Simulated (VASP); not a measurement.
Data:

```
CELL_PARAMETERS angstrom
      2.04204    -3.53692     0.00000
      2.04204     3.53692     0.00000
      0.00000     0.00000     5.38290
ATOMIC_POSITIONS crystal
  Te 0.33333 0.66667 0.25325
  Te 0.66667 0.33333 0.74675
  Pt 0.00000 0.00000 0.00000
```

Level of theory: PBE GGA, VASP's PBE PAW potentials (set 64) (plane waves; VASP). Numerical set-up: 530 eV cut-off, 8×8×5 Γ-centred mesh, first-order Methfessel-Paxton smearing of 0.10 eV, potentials Te Pt.

Tensors are in the Cartesian frame of the cell as typed. Finite-difference elastic constants of metals are sensitive to mesh and smearing; shear constants can be off by tens of GPa.

Give the elastic stiffness tensor with the ions relaxed (GPa, in the frame of the cell).

```tsv
	xx	yy	zz	yz	xz	xy
xx	139	47.1	26.5	9.5	0.0	0.0
yy	47.1	139	26.5	-9.5	0.0	0.0
zz	26.5	26.5	37.8	0.0	0.0	0.0
yz	9.5	-9.5	0.0	16.8	0.0	0.0
xz	0.0	0.0	0.0	0.0	16.8	9.5
xy	0.0	0.0	0.0	0.0	9.5	45.9
```

Predict the Hill bulk modulus, Hill shear modulus, Young's modulus, Poisson's ratio.

| Quantity | Value |
|---|---|
| Hill bulk modulus | 46.7 GPa |
| Hill shear modulus | 253 kbar |
| Young's modulus | 64.3 GPa |
| Poisson's ratio | 0.271 |

The compound is PtTe2 in the 1T layered structure. It was relaxed first, which changed the volume by +6 %.
